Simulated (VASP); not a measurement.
VASP runs on Al$_{3}$Sc (L1_2) share one base input (PBE GGA, plane waves, VASP's PBE PAW potentials (set 64)) and change the settings named in each case.

**INCAR**
```
! general
SYSTEM   =  Al3Sc
PREC     =  Accurate
ENCUT    =  400
LREAL    =  F
LASPH    =  T   ! aspherical one-centre terms

! electronic loop
EDIFF    =  1E-6   ! SCF stop (eV)
NELM     =  100   ! most electronic steps
ALGO     =  Normal
LMAXMIX  =  4   ! l cut-off of mixed one-centre charges

! smearing
ISMEAR   =  1
SIGMA    =  0.1

! functional
GGA      =  PE   ! PBE

! ions
ISIF     =  2   ! forces and stress, cell fixed

! output
LWAVE    =  F
LCHARG   =  F
```

### KPOINTS
```
Automatic mesh
0
Gamma
7 7 7
0 0 0
```

File POSCAR:
```
Al3Sc
1
    4.1380510000     0.0000000000     0.0000000000
    0.0000000000     4.0999910000     0.0000000000
    0.0000000000     0.0000000000     4.1803850000
Sc Al
1 3
Direct
  0.0000000000   0.0000000000   0.0000000000
  0.0000000000   0.5000000000   0.5000000000
  0.5000000000   0.0000000000   0.5000000000
  0.5206350000   0.5000000000   0.0000000000
```

POTCAR, in this order: Sc_sv Al (PBE.64 set). Program: vasp_std.

```csv
change,E(σ→0) (eV/atom),pressure (GPa),largest force (eV/Å),−TS (eV)
base run,-4.8147,-1.98,0.506,-0.0006
GGA = RE,-4.5963,-0.57,0.521,-0.0006
"GGA removed, LMIXTAU = .TRUE., METAGGA = R2SCAN",-8.3625,-3.34,0.541,-0.0003
GGA = PS,-5.1730,-3.99,0.497,-0.0008
"GGA removed, LMIXTAU = .TRUE., METAGGA = SCAN",-9.8135,?,?,?
"GGA removed, LMIXTAU = .TRUE., METAGGA = TPSS",-9.6571,-3.53,0.525,-0.0008
"AGGAC = 0.0, GGA = BO, LUSE_VDW = .TRUE., PARAM1 = 0.1833333333, PARAM2 = 0.22",-3.0317,-2.15,0.471,0.0001
```

**Question.** Some entries are withheld; supply them.

**Answer.** 
- GGA removed, LMIXTAU = .TRUE., METAGGA = SCAN, pressure (GPa): -3.59
- GGA removed, LMIXTAU = .TRUE., METAGGA = SCAN, largest force (eV/Å): 0.480
- GGA removed, LMIXTAU = .TRUE., METAGGA = SCAN, −TS (eV): -0.0004

Energies of different potentials or functionals have different zeros.

Left out are runs that ran out of time, are held back, or changed the cell or the kind of run, fixed moments of cells without a moment, rows past the twelfth, gaps on odd meshes, pressures of charged cells and columns that move by less than the noise.

The compound is Al3Sc in the L1_2 structure. The cell was not relaxed at this level, it is distorted from the ideal structure.
